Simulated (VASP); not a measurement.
Take BeO (wurtzite), without spin-orbit terms, in VASP with PAW potentials, and its band gap. The mesh is coarse and the basis finite, so the quasiparticle values are not converged.

Task: One run gives 7.43 eV. Which level is it?
A) G0W0@PBE (starting cell)
B) r2SCAN (own cell)
C) PBE (own cell)
D) SCAN (own cell)

Result: C, PBE (own cell).  The others give 8.54 (r2SCAN (own cell)), 10.55 (G0W0@PBE (starting cell)), 8.58 (SCAN (own cell)).

Only levels that ran to the end are used. Left out are those held back, those with too coarse a band path, GW runs whose mesh misses a band edge, hybrids' fits of cells that aren't cubic and levels without matching references; a question may draw on a part of the rest.

The compound is BeO in the wurtzite structure.
